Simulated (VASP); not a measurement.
# ThS2 (Fm-3m) in VASP: further runs

The runs below take ThS2 through single point, with PBE.

Program: VASP 6.6.1. These are calculated values, not measurements. Logs are shortened: lines on timing, memory, paths and dates and some standing lists are left out, and cuts for length are marked.

**1. The cell of the first run**

Symmetry: Fm-3m, No. 225, cubic system. Conventional cell: a = 6.668 Å, b = 6.668 Å, c = 6.668 Å, α = 90.00°, β = 90.00°, γ = 90.00°. Within 3.8 Å of Th (site symmetry m-3m) lie 8 S at 2.89 Å. S (site symmetry -43m) has 4 Th at 2.89 Å and 6 S at 3.33 Å within 3.8 Å.

**2. Single point, PBE**

The input, INCAR:

```
SYSTEM = ThS2
ALGO = Normal
EDIFF = 1E-6
ENCUT = 500
GGA = PE
GGA_COMPAT = .False.
ISIF = 2
ISMEAR = 0
LASPH = .True.
LCHARG = .False.
LMAXMIX = 6
LREAL = .False.
LWAVE = .False.
NBANDS = 19
NELM = 200
PREC = Accurate
SIGMA = 0.02
```

The input, KPOINTS:

```
k-points
0
Gamma
  6 6 6
  0 0 0
```

The input, POSCAR:

```
ThS2
1.0
    0.0000000000      3.3339563454      3.3339563454
    3.3339563454      0.0000000000      3.3339563454
    3.3339563454      3.3339563454      0.0000000000
Th S
1 2
Direct
    0.0000000000      0.0000000000      0.0000000000
    0.2500000000      0.2500000000      0.2500000000
    0.7500000000      0.7500000000      0.7500000000
```

Potentials or basis: VASP PAW PBE potentials, release 64 (Th, S).

Command:

```bash
> cat potpaw_PBE.64/Th/POTCAR potpaw_PBE.64/S/POTCAR > POTCAR
> mpirun -np 1 vasp_std > vasp.out
```

OUTCAR:

```text
SYSTEM = ThS2
   EDIFF = 1E-6
   ENCUT = 500
   GGA = PE
   ISIF = 2
   ISMEAR = 0
   LASPH = .True.
   LREAL = .False.
   NELM = 200
   PREC = Accurate

 ion  position               nearest neighbor table
   1  0.000  0.000  0.000-   3 2.89   3 2.89   3 2.89   2 2.89   2 2.89   2 2.89   3 2.89   2 2.89

   2  0.250  0.250  0.250-   1 2.89   1 2.89   1 2.89   1 2.89
   3  0.750  0.750  0.750-   1 2.89   1 2.89   1 2.89   1 2.89

  LATTYP: Found a face centered cubic cell.
 ALAT       =     6.6679126908

  Lattice vectors:

 A1 = (   0.0000000000,   3.3339563454,   3.3339563454)
 A2 = (   3.3339563454,   0.0000000000,   3.3339563454)
 A3 = (   3.3339563454,   3.3339563454,   0.0000000000)

Analysis of symmetry for initial positions (statically):
=====================================================================
 Subroutine PRICEL returns:
 Original cell was already a primitive cell.

 Routine SETGRP: Setting up the symmetry group for a
 face centered cubic supercell.

 Subroutine GETGRP returns: Found 48 space group operations
 (whereof 48 operations were pure point group operations)
 out of a pool of 48 trial point group operations.

The static configuration has the point symmetry O_h .

Analysis of symmetry for dynamics (positions and initial velocities):
=====================================================================
 Subroutine PRICEL returns:
 Original cell was already a primitive cell.

 Routine SETGRP: Setting up the symmetry group for a
 face centered cubic supercell.

 Subroutine GETGRP returns: Found 48 space group operations
 (whereof 48 operations were pure point group operations)
 out of a pool of 48 trial point group operations.

The dynamic configuration has the point symmetry O_h .

 Subroutine INISYM returns: Found 48 space group operations
 (whereof 48 operations are pure point group operations),
 and found     1 'primitive' translations

----------------------------------------------------------------------------------------

                                     Primitive cell

  volume of cell :      74.1156

  direct lattice vectors                    reciprocal lattice vectors
     0.000000000  3.333956345  3.333956345    -0.149971970  0.149971970  0.149971970
     3.333956345  0.000000000  3.333956345     0.149971970 -0.149971970  0.149971970
     3.333956345  3.333956345  0.000000000     0.149971970  0.149971970 -0.149971970

  length of vectors
     4.714926280  4.714926280  4.714926280     0.259759071  0.259759071  0.259759071

  position of ions in fractional coordinates (direct lattice)
     0.000000000  0.000000000  0.000000000
     0.250000000  0.250000000  0.250000000
     0.750000000  0.750000000  0.750000000

  ion indices of the primitive-cell ions
   primitive index   ion index
                 1           1
                 2           2
                 3           3

----------------------------------------------------------------------------------------

 KPOINTS: k-points

Automatic generation of k-mesh.
 Grid dimensions read from file:
 generate k-points for:    6    6    6

 Generating k-lattice:

  Cartesian coordinates                     Fractional coordinates (reciprocal lattice)
    -0.024995328  0.024995328  0.024995328     0.166666667  0.000000000  0.000000000
     0.024995328 -0.024995328  0.024995328     0.000000000  0.166666667  0.000000000
     0.024995328  0.024995328 -0.024995328     0.000000000  0.000000000  0.166666667

  Length of vectors
     0.043293179  0.043293179  0.043293179

  Shift w.r.t. Gamma in fractional coordinates (k-lattice)
     0.000000000  0.000000000  0.000000000

 Subroutine IBZKPT returns following result:
 ===========================================

 Found     16 irreducible k-points:

 Following reciprocal coordinates:
            Coordinates               Weight
  0.000000  0.000000  0.000000      1.000000
  0.166667  0.000000  0.000000      8.000000
  0.333333  0.000000  0.000000      8.000000
  0.500000  0.000000  0.000000      4.000000
  0.166667  0.166667  0.000000      6.000000
  0.333333  0.166667  0.000000     24.000000
[... 8 lines left out ...]
 -0.333333  0.333333  0.166667     24.000000
 -0.333333  0.500000  0.166667     12.000000
   k-points           NKPTS =     16   k-points in BZ     NKDIM =     16   number of bands    NBANDS=     19
   number of dos      NEDOS =    301   number of ions     NIONS =      3
   total plane-waves  NPLWV =  46656
   dimension x,y,z NGX =    36 NGY =   36 NGZ =   36
   dimension x,y,z NGXF=    72 NGYF=   72 NGZF=   72
   ions per type =               1   2
   NGX,Y,Z   is equivalent  to a cutoff of  12.69, 12.69, 12.69 a.u.
   NGXF,Y,Z  is equivalent  to a cutoff of  25.39, 25.39, 25.39 a.u.
 SYSTEM =  ThS2
   PREC   = accura    normal or accurate (medium, high low for compatibility)
   ISTART =      0    job   : 0-new  1-cont  2-samecut
   ICHARG =      2    charge: 1-file 2-atom 10-const
   ISPIN  =      1    spin polarized calculation?
   LNONCOLLINEAR =      F non collinear calculations
   LSORBIT =      F    spin-orbit coupling
   LASPH  =      T    aspherical Exc in radial PAW
   ENCUT  =  500.0 eV  36.75 Ry    6.06 a.u.   8.60  8.60  8.60*2*pi/ulx,y,z
   NELM   =    200;   NELMIN=  2; NELMDL= -5     # of ELM steps
   EDIFF  = 0.1E-05   stopping-criterion for ELM
   LREAL  =      F    real-space projection
   EDIFFG = 0.1E-04   stopping-criterion for IOM
   NSW    =      0    number of steps for IOM
   IBRION =     -1    ionic relax: 0-MD 1-quasi-New 2-CG
   NFREE  =      0    steps in history (QN), initial steepest desc. (CG)
   ISIF   =      2    stress and relaxation
   ISYM   =      2    0-nonsym 1-usesym 2-fastsym
   POTIM  = 0.5000    time-step for ionic-motion
   TEBEG  =    0.0;   TEEND  =   0.0 temperature during run
   PSTRESS=    0.0 pullay stress
   NELECT =      24.0000    total number of electrons
   NUPDOWN=      -1.0000    fix difference up-down
   EMIN   =  10.00;   EMAX   =-10.00  energy-range for DOS
   EFERMI =   0.00;   METHOD = LEGACY
   ISMEAR =     0;   SIGMA  =   0.02  broadening in eV -4-tet -1-fermi 0-gaus
   EFERMI_NEDOS =   21; number of points for ismear=-14 and -15
   IALGO  =     38    algorithm
   IMIX   =      4    mixing-type and parameters
     AMIX     =   0.40;   BMIX     =  1.00
     AMIX_MAG =   1.60;   BMIX_MAG =  1.00
  volume/ion in A,a.u.               =      24.71       166.72
  Fermi-wavevector in a.u.,A,eV,Ry     =   1.124196  2.124422 17.195267  1.263816
  Thomas-Fermi vector in A             =   2.260866
   LORBIT       =      0    0 simple, 1 ext, 2 COOP (PROOUT), +10 PAW based schemes
   GGA     = PE    functional components
   LHFCALC =     F    Hartree Fock is set to
   AEXX    =    0.0000 exact exchange contribution
   IVDW    =     0    specifies the selected vdW correction
   LEPSILON=     F    determine dielectric tensor
   LRPA    =     F    only Hartree local field effects (RPA)
 non-spin polarized calculation
 Gauss-broadening in eV      SIGMA  =   0.02
  energy-cutoff  :      500.00
  volume of cell :       74.12
 maximum number of plane-waves:      1895
 NGX is ok and might be reduce to    36
   NGX = 17   NGY = 17   NGZ = 17

 number of electron      23.9999998 magnetization

 Free energy of the ion-electron system (eV)
  ---------------------------------------------------
  ext. energy  EPLUGINS =         0.00000000
  ---------------------------------------------------
  free energy    TOTEN  =       -21.76140269 eV

  energy without entropy =      -21.76140269  energy(sigma->0) =      -21.76140269

 E-fermi :   4.8478     XC(G=0):  -9.8193

 val. band max:        4.7363736734   @ k =  -0.1667   0.1667   0.0000
 cond. band min:       7.3168131903   @ k =   0.0000   0.0000   0.0000
 fundamental gap:      2.5804395170
 Fermi energy:         4.8478278921

 k-point     1 :       0.0000    0.0000    0.0000
  band No.  band energies     occupation
      1     -33.6646      2.00000
      2     -11.5760      2.00000
      3     -11.5760      2.00000
      4     -11.5760      2.00000
      5      -7.5222      2.00000
      6      -5.5308      2.00000
[... 11 lines left out ...]
     18       8.9812      0.00000
     19       9.2741      0.00000

 k-point     2 :       0.1667    0.0000    0.0000
  band No.  band energies     occupation
      1     -33.6626      2.00000
      2     -11.7430      2.00000
      3     -11.5898      2.00000
      4     -11.5898      2.00000
      5      -7.1901      2.00000
      6      -5.7040      2.00000
[... 11 lines left out ...]
     18       8.7568      0.00000
     19       9.0134      0.00000

 k-point     3 :       0.3333    0.0000    0.0000
  band No.  band energies     occupation
      1     -33.6585      2.00000
      2     -12.0244      2.00000
      3     -11.6171      2.00000
      4     -11.6171      2.00000
      5      -6.7473      2.00000
      6      -5.7590      2.00000
[... 11 lines left out ...]
     18       8.5199      0.00000
     19       9.0993      0.00000

 k-point     4 :       0.5000    0.0000    0.0000
  band No.  band energies     occupation
      1     -33.6564      2.00000
      2     -12.1465      2.00000
      3     -11.6306      2.00000
      4     -11.6306      2.00000
      5      -6.7252      2.00000
      6      -5.5429      2.00000
[... 231 lines left out ...]
     18       8.5830      0.00000
     19       8.9126      0.00000

 k-point    15 :      -0.3333    0.3333    0.1667
  band No.  band energies     occupation
      1     -33.6543      2.00000
      2     -12.0278      2.00000
      3     -11.8961      2.00000
      4     -11.6813      2.00000
      5      -6.1392      2.00000
      6      -5.8460      2.00000
[... 11 lines left out ...]
     18       8.5782      0.00000
     19       8.9320      0.00000

 k-point    16 :      -0.3333    0.5000    0.1667
  band No.  band energies     occupation
      1     -33.6537      2.00000
      2     -12.0966      2.00000
      3     -11.8468      2.00000
      4     -11.7096      2.00000
      5      -6.1555      2.00000
      6      -5.7383      2.00000
[... 11 lines left out ...]
     18       8.6085      0.00000
     19       8.7718      0.00000

------------------------ aborting loop because EDIFF is reached ----------------------------------------

  FORCE on cell =-STRESS in cart. coord.  units (eV):
  Direction    XX          YY          ZZ          XY          YZ          ZX
  --------------------------------------------------------------------------------------
  -------------------------------------------------------------------------------------
  Total        0.1457792      0.1457792      0.1457792      0.0000000      0.0000000      0.0000000
  in kB        3.1513486      3.1513486      3.1513486      0.0000000      0.0000000      0.0000000
  external PRESSURE =       3.1513486 kB  Pullay stress =       0.0000000 kB

 VOLUME and BASIS-vectors are now :
 -----------------------------------------------------------------------------
  energy-cutoff  :      500.00
  volume of cell :       74.12
      direct lattice vectors                 reciprocal lattice vectors
     0.000000000  3.333956345  3.333956345    -0.149971970  0.149971970  0.149971970
     3.333956345  0.000000000  3.333956345     0.149971970 -0.149971970  0.149971970
     3.333956345  3.333956345  0.000000000     0.149971970  0.149971970 -0.149971970

 POSITION                                       TOTAL-FORCE (eV/Angst)
 -----------------------------------------------------------------------------------
      0.00000      0.00000      0.00000         0.000000     -0.000000      0.000000
      1.66698      1.66698      1.66698         0.000000      0.000000      0.000000
      5.00093      5.00093      5.00093        -0.000000     -0.000000     -0.000000
 -----------------------------------------------------------------------------------
    total drift:                                0.000000      0.000000      0.000000

  FREE ENERGIE OF THE ION-ELECTRON SYSTEM (eV)
  ---------------------------------------------------
  free  energy   TOTEN  =       -21.7614026908 eV

  energy  without entropy=      -21.7614026908  energy(sigma->0) =      -21.76140269
```

Wall time 33 s (1 thread of Intel Xeon Platinum 8259CL at 2.50GHz (Skylake/Cascade Lake), shared host); peak memory 0.22 GiB.

Results:

```yaml
Free_energy: -21.7614 eV
Pressure: 0.3 GPa
Band_gap_on_the_k_mesh: 2.58 eV (least direct gap 2.62 eV)
```

Caveat: spin-orbit coupling is left out, which moves the levels of the heavy elements. A k mesh can miss the band edges.

**3. Single point, PBE**

This run uses another cell than the first one, of 24.79 Å³/atom.

The input, INCAR:

```
SYSTEM = ThS2
  PREC = Accurate
  ENCUT = 500
  EDIFF = 1E-6
  ISMEAR = 0
  SIGMA = 0.02
  LREAL = .FALSE.
  LASPH = .TRUE.
  NELM = 200
  ALGO = Normal
  ISIF = 2
  LWAVE = .FALSE.
  LCHARG = .FALSE.
  GGA = PE
  NBANDS = 19
  GGA_COMPAT = .FALSE.
  LMAXMIX = 6
```

The input, KPOINTS:

```
Automatic mesh
0
G
  6 6 6
  0 0 0
```

The input, POSCAR:

```
ThS2
1.0
    0.0000000000      3.3378320318      3.3378320318
    3.3378320318      0.0000000000      3.3378320318
    3.3378320318      3.3378320318      0.0000000000
Th S
1 2
Direct
    0.0000000000      0.0000000000      0.0000000000
    0.2500000000      0.2500000000      0.2500000000
    0.7500000000      0.7500000000      0.7500000000
```

Potentials or basis: VASP PAW PBE potentials, release 64 (Th, S).

Command:

```bash
> cat potpaw_PBE.64/Th/POTCAR potpaw_PBE.64/S/POTCAR > POTCAR
> mpirun -np 1 vasp_std > vasp.out
```

OUTCAR:

```text
SYSTEM = ThS2
   PREC = Accurate
   ENCUT = 500
   EDIFF = 1E-6
   ISMEAR = 0
   LREAL = .FALSE.
   LASPH = .TRUE.
   NELM = 200
   ISIF = 2
   GGA = PE

 ion  position               nearest neighbor table
   1  0.000  0.000  0.000-   2 2.89   3 2.89   3 2.89   3 2.89   3 2.89   2 2.89   2 2.89   2 2.89

   2  0.250  0.250  0.250-   1 2.89   1 2.89   1 2.89   1 2.89
   3  0.750  0.750  0.750-   1 2.89   1 2.89   1 2.89   1 2.89

  LATTYP: Found a face centered cubic cell.
 ALAT       =     6.6756640636

[... 534 lines left out ...]

  FORCE on cell =-STRESS in cart. coord.  units (eV):
  Direction    XX          YY          ZZ          XY          YZ          ZX
  --------------------------------------------------------------------------------------
  -------------------------------------------------------------------------------------
  Total       -0.0002077     -0.0002077     -0.0002077      0.0000000      0.0000000     -0.0000000
  in kB       -0.0044745     -0.0044745     -0.0044745      0.0000000      0.0000000     -0.0000000
  external PRESSURE =      -0.0044745 kB  Pullay stress =       0.0000000 kB

 VOLUME and BASIS-vectors are now :
 -----------------------------------------------------------------------------
  energy-cutoff  :      500.00
  volume of cell :       74.37
      direct lattice vectors                 reciprocal lattice vectors
     0.000000000  3.337832032  3.337832032    -0.149797831  0.149797831  0.149797831
     3.337832032  0.000000000  3.337832032     0.149797831 -0.149797831  0.149797831
     3.337832032  3.337832032  0.000000000     0.149797831  0.149797831 -0.149797831

 POSITION                                       TOTAL-FORCE (eV/Angst)
 -----------------------------------------------------------------------------------
      0.00000      0.00000      0.00000         0.000000     -0.000000     -0.000000
      1.66892      1.66892      1.66892        -0.000000     -0.000000     -0.000000
      5.00675      5.00675      5.00675         0.000000      0.000000      0.000000
 -----------------------------------------------------------------------------------
    total drift:                                0.000000      0.000000      0.000000

  FREE ENERGIE OF THE ION-ELECTRON SYSTEM (eV)
  ---------------------------------------------------
  free  energy   TOTEN  =       -21.7617259948 eV

  energy  without entropy=      -21.7617259948  energy(sigma->0) =      -21.76172599
```

stdout:

```text
POSCAR found type information on POSCAR ThS
 POSCAR found :  2 types and       3 ions
 scaLAPACK will be used
 LDA part: xc-table for (Slater+PW92), standard interpolation
 POSCAR, INCAR and KPOINTS ok, starting setup
 FFT: planning ... GRIDC
 FFT: planning ... GRID_SOFT
 FFT: planning ... GRID
 WAVECAR not read
 entering main loop
```

Run time: 33 s. Hardware: 1 thread of Intel Xeon Platinum 8259CL at 2.50GHz (Skylake/Cascade Lake), shared host; peak memory 0.21 GiB.

What came out:

- Free energy: -21.7617 eV
- Pressure: 0.0 GPa
- Band gap on the k mesh: 2.58 eV (least direct gap 2.62 eV)

Caveat: spin-orbit coupling is left out, which moves the levels of the heavy elements.

(Continued in part 2 of 2.)
